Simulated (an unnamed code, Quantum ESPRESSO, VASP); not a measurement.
Ba3ZnN2O (P4/mmm, 7 atoms in the cell) computed with different codes at matched settings

Self-consistent single point.

```yaml
crystal:
  lattice:
    - [4.09084, 0.00000, 0.00000]
    - [0.00000, 4.09084, 0.00000]
    - [0.00000, 0.00000, 9.16087]
  atoms:
    - { symbol: Ba, position: [0.00000, 0.00000, 0.21788] }
    - { symbol: Ba, position: [0.00000, 0.00000, 0.78212] }
    - { symbol: Ba, position: [0.50000, 0.50000, 0.50000] }
    - { symbol: Zn, position: [0.50000, 0.50000, 0.00000] }
    - { symbol: N, position: [0.50000, 0.50000, 0.80054] }
    - { symbol: N, position: [0.50000, 0.50000, 0.19946] }
    - { symbol: O, position: [0.00000, 0.00000, 0.50000] }
```

All programs got the same cell, k-point mesh and kind of occupations (in the unnamed code's words: kpoints.mp_grid.grid = 6 6 3; scf.occupations.method = fermi_dirac; scf.occupations.width = 0.0015 Ry); potentials, basis and cutoffs are each program's usual ones.

```
code                                                             model  pressure (GPa)  largest force (eV/Å)  gap on the mesh (eV)   cutoff
----------------  ----------------------------------------------------  --------------  --------------------  --------------------  -------
VASP                        PBEsol, VASP's PBE PAW potentials (set 64)           -1.86                 0.046                 0.515   400 eV
unnamed                                PBEsol, PAW files made with PBE           -1.72                 0.089                 0.599  default
Quantum ESPRESSO  PBEsol, GBRV 1.5 ultrasoft (PBESOL) pseudopotentials           -1.00                 0.030                 0.585    50 Ry
```

Size of the force on each atom (eV/Å): Sizes of forces hide their directions: on Ba1 and Ba2, VASP's forces point opposite to those of the unnamed code and Quantum ESPRESSO, so the programs disagree there by more than the sizes suggest.

```json
[
 {"code": "VASP", "Ba1": "0.046", "Ba2": "0.046", "Ba3": "0.000", "Zn4": "0.000", "N5": "0.037", "N6": "0.037", "O7": "0.000"},
 {"code": "unnamed code", "Ba1": "0.089", "Ba2": "0.089", "Ba3": "0.000", "Zn4": "0.000", "N5": "0.000", "N6": "0.000", "O7": "0.000"},
 {"code": "Quantum ESPRESSO", "Ba1": "0.016", "Ba2": "0.016", "Ba3": "0.000", "Zn4": "0.000", "N5": "0.030", "N6": "0.030", "O7": "0.000"}
]
```

Gaps are read on the mesh. Another mesh or the band path gives a smaller gap, so these values are not converged in the mesh.

The spread over the programs that give each value: pressure within 0.86 GPa; largest force within 0.059 eV/Å; gap on the mesh within 0.084 eV.

The starting cell comes from a database of computed structures (which also holds hypothetical and non-ambient phases and stackings), without a prior relaxation at this level. Its lattice was rescaled by a random factor within 2.5 % of one. On the unnamed code's run: Another mesh or the band path of this cell gives a smaller gap, so this value is not converged in the mesh.

Task: Why do the programs differ, and what cannot be compared?

Result: Differences of this kind can come from the potentials, where these differ, and from what each basis and cutoff leave unconverged. The valence holds different numbers of electrons (VASP 58, the unnamed code 58, Quantum ESPRESSO 66). The zero of total energies and Fermi levels follows the potentials and each program's conventions, so they are not compared here. The unnamed code's pressure is given at a fixed set of plane waves, as the other plane-wave codes print theirs; with its correction for the finite basis it is -1.56 GPa. The unnamed code's smearing width was typed in Ry to four decimals, so it matches the others to a few per cent.

VASP's run is marked for a possible Pulay error in its stress at this cutoff; no cutoff test was made.

Left out of this page: ABINIT, GPAW, CP2K, FLEUR and SIESTA (not drawn, or without a comparable value).

Keys are those of the unnamed code.
